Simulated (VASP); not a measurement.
# AsRu (CsCl type) (Pm-3m) in VASP: notebook

Runs on AsRu (CsCl type). Level: PBEsol. Tasks: single point.

Program: VASP 6.6.1. These are calculated values, not measurements. Logs are shortened: lines on timing, memory, paths and dates and some standing lists are left out, and cuts for length are marked.

### 1 The cell of the first run

It takes space group Pm-3m (No. 221, cubic). Conventional cell: a = 2.491 Å, b = 2.491 Å, c = 2.491 Å, α = 90.00°, β = 90.00°, γ = 90.00°. Ru (site symmetry m-3m) has 8 As at 2.16 Å and 6 Ru at 2.49 Å within 2.9 Å. As (site symmetry m-3m) has 8 Ru at 2.16 Å and 6 As at 2.49 Å within 2.9 Å.

### 2 Single point, PBEsol (7.73 Å³/atom)

INCAR reads:

```
PREC = Accurate
ENCUT = 520
EDIFF = 1E-6
ISMEAR = -1
SIGMA = 0.1
LREAL = False
LASPH = True
NELM = 60
ALGO = Normal
ISIF = 2
LWAVE = False
LCHARG = False
GGA = PS
NBANDS = 16
```

KPOINTS reads:

```
Automatic mesh
0
Gamma
  14 14 14
```

POSCAR reads:

```
AsRu
1.0
    2.4910585213      0.0000000000      0.0000000000
    0.0000000000      2.4910585213      0.0000000000
    0.0000000000      0.0000000000      2.4910585213
Ru As
1 1
Direct
    0.0000000000      0.0000000000      0.0000000000
    0.5000000000      0.5000000000      0.5000000000
```

Potentials or basis: VASP PAW PBE potentials, release 64 (Ru_pv, As).

Launch:

```bash
cat potpaw_PBE.64/Ru_pv/POTCAR potpaw_PBE.64/As/POTCAR > POTCAR
mpirun -np 1 vasp_std > vasp.out
```

OUTCAR:

```text
PREC = Accurate
   ENCUT = 520
   EDIFF = 1E-6
   ISMEAR = -1
   LREAL = False
   LASPH = True
   NELM = 60
   ISIF = 2
   GGA = PS

 ion  position               nearest neighbor table
   1  0.000  0.000  0.000-   2 2.16   2 2.16   2 2.16   2 2.16   2 2.16   2 2.16   2 2.16   2 2.16

   2  0.500  0.500  0.500-   1 2.16   1 2.16   1 2.16   1 2.16   1 2.16   1 2.16   1 2.16   1 2.16

  LATTYP: Found a simple cubic cell.
 ALAT       =     2.4910585213

  Lattice vectors:

 A1 = (   2.4910585213,   0.0000000000,   0.0000000000)
 A2 = (   0.0000000000,   2.4910585213,   0.0000000000)
 A3 = (   0.0000000000,   0.0000000000,   2.4910585213)

Analysis of symmetry for initial positions (statically):
=====================================================================
 Subroutine PRICEL returns:
 Original cell was already a primitive cell.

 Routine SETGRP: Setting up the symmetry group for a
 simple cubic supercell.

 Subroutine GETGRP returns: Found 48 space group operations
 (whereof 48 operations were pure point group operations)
 out of a pool of 48 trial point group operations.

The static configuration has the point symmetry O_h .

Analysis of symmetry for dynamics (positions and initial velocities):
=====================================================================
 Subroutine PRICEL returns:
 Original cell was already a primitive cell.

 Routine SETGRP: Setting up the symmetry group for a
 simple cubic supercell.

 Subroutine GETGRP returns: Found 48 space group operations
 (whereof 48 operations were pure point group operations)
 out of a pool of 48 trial point group operations.

The dynamic configuration has the point symmetry O_h .

 Subroutine INISYM returns: Found 48 space group operations
 (whereof 48 operations are pure point group operations),
 and found     1 'primitive' translations

----------------------------------------------------------------------------------------

                                     Primitive cell

  volume of cell :      15.4579

  direct lattice vectors                    reciprocal lattice vectors
     2.491058521  0.000000000  0.000000000     0.401435772  0.000000000  0.000000000
     0.000000000  2.491058521  0.000000000     0.000000000  0.401435772  0.000000000
     0.000000000  0.000000000  2.491058521     0.000000000  0.000000000  0.401435772

  length of vectors
     2.491058521  2.491058521  2.491058521     0.401435772  0.401435772  0.401435772

  position of ions in fractional coordinates (direct lattice)
     0.000000000  0.000000000  0.000000000
     0.500000000  0.500000000  0.500000000

  ion indices of the primitive-cell ions
   primitive index   ion index
                 1           1
                 2           2

----------------------------------------------------------------------------------------

 KPOINTS: Automatic mesh

Automatic generation of k-mesh.
 Grid dimensions read from file:
 generate k-points for:   14   14   14

 Generating k-lattice:

  Cartesian coordinates                     Fractional coordinates (reciprocal lattice)
     0.028673984  0.000000000  0.000000000     0.071428571  0.000000000  0.000000000
     0.000000000  0.028673984  0.000000000     0.000000000  0.071428571  0.000000000
     0.000000000  0.000000000  0.028673984     0.000000000  0.000000000  0.071428571

  Length of vectors
     0.028673984  0.028673984  0.028673984

  Shift w.r.t. Gamma in fractional coordinates (k-lattice)
     0.000000000  0.000000000  0.000000000

 Subroutine IBZKPT returns following result:
 ===========================================

 Found    120 irreducible k-points:

 Following reciprocal coordinates:
            Coordinates               Weight
  0.000000  0.000000  0.000000      1.000000
  0.071429  0.000000  0.000000      6.000000
  0.142857  0.000000  0.000000      6.000000
  0.214286  0.000000  0.000000      6.000000
  0.285714  0.000000  0.000000      6.000000
  0.357143  0.000000  0.000000      6.000000
[... 16 lines left out ...]
  0.285714  0.214286  0.000000     24.000000
  0.357143  0.214286  0.000000     24.000000
 [... further k-points ...]
   k-points           NKPTS =    120   k-points in BZ     NKDIM =    120   number of bands    NBANDS=     16
   number of dos      NEDOS =    301   number of ions     NIONS =      2
   total plane-waves  NPLWV =   8000
   dimension x,y,z NGX =    20 NGY =   20 NGZ =   20
   dimension x,y,z NGXF=    40 NGYF=   40 NGZF=   40
   ions per type =               1   1
   NGX,Y,Z   is equivalent  to a cutoff of  13.35, 13.35, 13.35 a.u.
   NGXF,Y,Z  is equivalent  to a cutoff of  26.69, 26.69, 26.69 a.u.
 SYSTEM =  unknown system
   PREC   = accura    normal or accurate (medium, high low for compatibility)
   ISTART =      0    job   : 0-new  1-cont  2-samecut
   ICHARG =      2    charge: 1-file 2-atom 10-const
   ISPIN  =      1    spin polarized calculation?
   LNONCOLLINEAR =      F non collinear calculations
   LSORBIT =      F    spin-orbit coupling
   LASPH  =      T    aspherical Exc in radial PAW
   ENCUT  =  520.0 eV  38.22 Ry    6.18 a.u.   4.63  4.63  4.63*2*pi/ulx,y,z
   NELM   =     60;   NELMIN=  2; NELMDL= -5     # of ELM steps
   EDIFF  = 0.1E-05   stopping-criterion for ELM
   LREAL  =      F    real-space projection
[... 7 lines left out ...]
   TEBEG  =    0.0;   TEEND  =   0.0 temperature during run
   PSTRESS=    0.0 pullay stress
   NELECT =      19.0000    total number of electrons
   NUPDOWN=      -1.0000    fix difference up-down
   EMIN   =  10.00;   EMAX   =-10.00  energy-range for DOS
   EFERMI =   0.00;   METHOD = LEGACY
   ISMEAR =    -1;   SIGMA  =   0.10  broadening in eV -4-tet -1-fermi 0-gaus
   EFERMI_NEDOS =   21; number of points for ismear=-14 and -15
   IALGO  =     38    algorithm
   IMIX   =      4    mixing-type and parameters
     AMIX     =   0.40;   BMIX     =  1.00
     AMIX_MAG =   1.60;   BMIX_MAG =  1.00
  volume/ion in A,a.u.               =       7.73        52.16
  Fermi-wavevector in a.u.,A,eV,Ry     =   1.753647  3.313912 41.841680  3.075277
  Thomas-Fermi vector in A             =   2.823742
   LORBIT       =      0    0 simple, 1 ext, 2 COOP (PROOUT), +10 PAW based schemes
   GGA     = PS    functional components
   LHFCALC =     F    Hartree Fock is set to
   AEXX    =    0.0000 exact exchange contribution
   IVDW    =     0    specifies the selected vdW correction
   LEPSILON=     F    determine dielectric tensor
   LRPA    =     F    only Hartree local field effects (RPA)
 non-spin polarized calculation
  energy-cutoff  :      520.00
  volume of cell :       15.46
 maximum number of plane-waves:       437
 NGX is ok and might be reduce to    20
   NGX =  9   NGY =  9   NGZ =  9

 number of electron      18.9999993 magnetization

 Free energy of the ion-electron system (eV)
  ---------------------------------------------------
  ext. energy  EPLUGINS =         0.00000000
  ---------------------------------------------------
  free energy    TOTEN  =        -2.88741308 eV

  energy without entropy =       -2.85286302  energy(sigma->0) =       -2.87013805

 E-fermi :  24.8896     XC(G=0): -16.6000

 val. band max:       24.8736297861   @ k =   0.5000   0.5000   0.2857
 cond. band min:      24.9188953424   @ k =   0.5000   0.2857   0.0000
 fundamental gap:      0.0452655563
 Fermi energy:        24.8895962296

 k-point     1 :       0.0000    0.0000    0.0000
  band No.  band energies     occupation
      1     -20.4004      2.00000
      2     -20.4004      2.00000
      3     -20.4004      2.00000
      4       2.1703      2.00000
      5      13.4667      2.00000
      6      13.4667      2.00000
[... 8 lines left out ...]
     15      36.6180      0.00000
     16      41.4770      0.00000

 k-point     2 :       0.0714    0.0000    0.0000
  band No.  band energies     occupation
      1     -20.4884      2.00000
      2     -20.3901      2.00000
      3     -20.3901      2.00000
      4       2.3478      2.00000
      5      13.5197      2.00000
      6      13.5355      2.00000
[... 8 lines left out ...]
     15      36.9546      0.00000
     16      41.9175      0.00000

 k-point     3 :       0.1429    0.0000    0.0000
  band No.  band energies     occupation
      1     -20.7298      2.00000
      2     -20.3611      2.00000
      3     -20.3611      2.00000
      4       2.8608      2.00000
      5      13.6483      2.00000
      6      13.6727      2.00000
[... 8 lines left out ...]
     15      37.5553      0.00000
     16      42.5089      0.00000

 k-point     4 :       0.2143    0.0000    0.0000
  band No.  band energies     occupation
      1     -21.0668      2.00000
      2     -20.3191      2.00000
      3     -20.3191      2.00000
      4       3.6612      2.00000
      5      13.5326      2.00000
      6      13.9065      2.00000
[... 8 lines left out ...]
     15      37.9224      0.00000
     16      42.6944      0.00000

 k-point     5 :       0.2857    0.0000    0.0000
  band No.  band energies     occupation
      1     -21.4258      2.00000
      2     -20.2721      2.00000
      3     -20.2721      2.00000
      4       4.6928      2.00000
      5      12.8972      2.00000
      6      14.1865      2.00000
[... 8 lines left out ...]
     15      37.9473      0.00000
     16      41.8162      0.00000

 k-point     6 :       0.3571    0.0000    0.0000
  band No.  band energies     occupation
      1     -21.7370      2.00000
      2     -20.2294      2.00000
      3     -20.2294      2.00000
      4       5.9048      2.00000
      5      11.7485      2.00000
      6      14.4611      2.00000
[... 8 lines left out ...]
     15      37.5581      0.00000
     16      40.1655      0.00000
[... 267 lines left out ...]
 k-point    21 :       0.5000    0.1429    0.0000
  band No.  band energies     occupation
      1     -21.9600      2.00000
      2     -20.4916      2.00000
      3     -20.1697      2.00000
      4       7.9206      2.00000
      5       9.9581      2.00000
      6      15.3162      2.00000
[... 8 lines left out ...]
     15      34.7193      0.00000
     16      37.9485      0.00000

 k-point    22 :       0.2143    0.2143    0.0000
  band No.  band energies     occupation
      1     -21.0103      2.00000
      2     -20.9206      2.00000
      3     -20.2534      2.00000
      4       4.8625      2.00000
      5      13.4473      2.00000
      6      14.5021      2.00000
[... 8 lines left out ...]
     15      38.4279      0.00000
     16      41.9705      0.00000

 k-point    23 :       0.2857    0.2143    0.0000
  band No.  band energies     occupation
      1     -21.3198      2.00000
      2     -20.9022      2.00000
      3     -20.2156      2.00000
      4       5.6281      2.00000
      5      12.8005      2.00000
      6      14.7718      2.00000
[... 8 lines left out ...]
     15      38.9802      0.00000
     16      40.7242      0.00000

 k-point    24 :       0.3571    0.2143    0.0000
  band No.  band energies     occupation
      1     -21.6206      2.00000
      2     -20.8520      2.00000
      3     -20.1813      2.00000
      4       6.4341      2.00000
      5      11.9381      2.00000
      6      15.0820      2.00000
[... 8 lines left out ...]
     15      37.3565      0.00000
     16      40.3880      0.00000

 [... further k-points ...]
[... 5 lines left out ...]
  --------------------------------------------------------------------------------------
  -------------------------------------------------------------------------------------
  Total       53.3796994     53.3796994     53.3796994     -0.0000000     -0.0000000      0.0000000
  in kB     5532.6718812   5532.6718812   5532.6718812     -0.0000000     -0.0000000      0.0000000
  external PRESSURE =    5532.6718812 kB  Pullay stress =       0.0000000 kB

 VOLUME and BASIS-vectors are now :
 -----------------------------------------------------------------------------
  energy-cutoff  :      520.00
  volume of cell :       15.46
      direct lattice vectors                 reciprocal lattice vectors
     2.491058521  0.000000000  0.000000000     0.401435772  0.000000000  0.000000000
     0.000000000  2.491058521  0.000000000     0.000000000  0.401435772  0.000000000
     0.000000000  0.000000000  2.491058521     0.000000000  0.000000000  0.401435772

 POSITION                                       TOTAL-FORCE (eV/Angst)
 -----------------------------------------------------------------------------------
      0.00000      0.00000      0.00000         0.000000      0.000000      0.000000
      1.24553      1.24553      1.24553         0.000000      0.000000      0.000000
 -----------------------------------------------------------------------------------
    total drift:                               -0.000000      0.000000     -0.000000

  FREE ENERGIE OF THE ION-ELECTRON SYSTEM (eV)
  ---------------------------------------------------
  free  energy   TOTEN  =        -2.8874130788 eV

  energy  without entropy=       -2.8528630230  energy(sigma->0) =       -2.87013805
```

It took 37 s on 1 thread of AMD EPYC 7R13, shared host; peak memory 0.12 GiB.

What came out:

```yaml
Free_energy: -2.8874 eV
Pressure: 553.3 GPa
Band_gap_on_the_k_mesh: zero (an odd number of electrons rules out a gap without spin polarisation)
```

Caveat: the cell stands under pressure; the PAW data sets were made with another functional, which shifts forces and pressure a little.

### 3 Single point, PBEsol (9.13 Å³/atom)

This run uses another cell than the first one, of 9.13 Å³/atom.

INCAR reads:

```
ALGO     = Normal         # electronic algorithm
EDIFF    = 1E-6           # SCF threshold, eV
ENCUT    = 520            # plane-wave cutoff, eV
GGA      = PS             # functional
ISIF     = 2              # what is computed and relaxed
ISMEAR   = -1             # smearing method
LASPH    = T              # aspherical terms in the spheres
LCHARG   = F              # write CHGCAR
LREAL    = F              # projectors in reciprocal space
LWAVE    = F              # write WAVECAR
NBANDS   = 16             # bands
NELM     = 100            # most SCF steps
PREC     = Accurate       # precision mode
SIGMA    = 0.1            # smearing width, eV
```

KPOINTS reads:

```
k-points
0
Gamma
  14 14 14
```

POSCAR reads:

```
AsRu
1.0
    2.6337071699      0.0000000000      0.0000000000
    0.0000000000      2.6337071699      0.0000000000
    0.0000000000      0.0000000000      2.6337071699
Ru As
1 1
Direct
    0.0000000000      0.0000000000      0.0000000000
    0.5000000000      0.5000000000      0.5000000000
```

Potentials or basis: VASP PAW PBE potentials, release 64 (Ru_pv, As).

Launch:

```bash
cat potpaw_PBE.64/Ru_pv/POTCAR potpaw_PBE.64/As/POTCAR > POTCAR
mpirun -np 1 vasp_std > vasp.out
```

Run time: 36 s. Hardware: 1 thread of AMD EPYC 7R13, shared host; peak memory 0.12 GiB.

It converged, with:

| Quantity | Value |
| --- | --- |
| Free energy | -9.8250 eV |
| Pressure | 270.9 GPa |
| Band gap on the k mesh | zero (an odd number of electrons rules out a gap without spin polarisation) |

Levels at points of the mesh, in eV from the Fermi level:
```csv
k point,band 5,band 6,band 7,band 8,band 9,band 10,band 11,band 12,band 13,band 14
"(0.00, 0.00, 0.00)",-9.05,-9.05,-2.35,-2.35,-2.35,0.03,0.03,0.03,9.98,11.11
"(0.50, 0.00, 0.00)",-13.54,-7.91,-6.96,-6.96,-2.07,0.63,4.30,9.52,9.52,9.99
"(0.50, 0.50, 0.00)",-8.34,-8.34,-7.74,-4.82,-4.82,0.16,2.56,3.69,6.03,9.99
"(0.50, 0.50, 0.50)",-12.73,-12.73,-9.11,0.37,0.37,2.95,2.95,2.95,7.17,7.17
```

Caveat: the cell stands under pressure; the PAW data sets were made with another functional, which shifts forces and pressure a little.

[end of part 1 of 2]
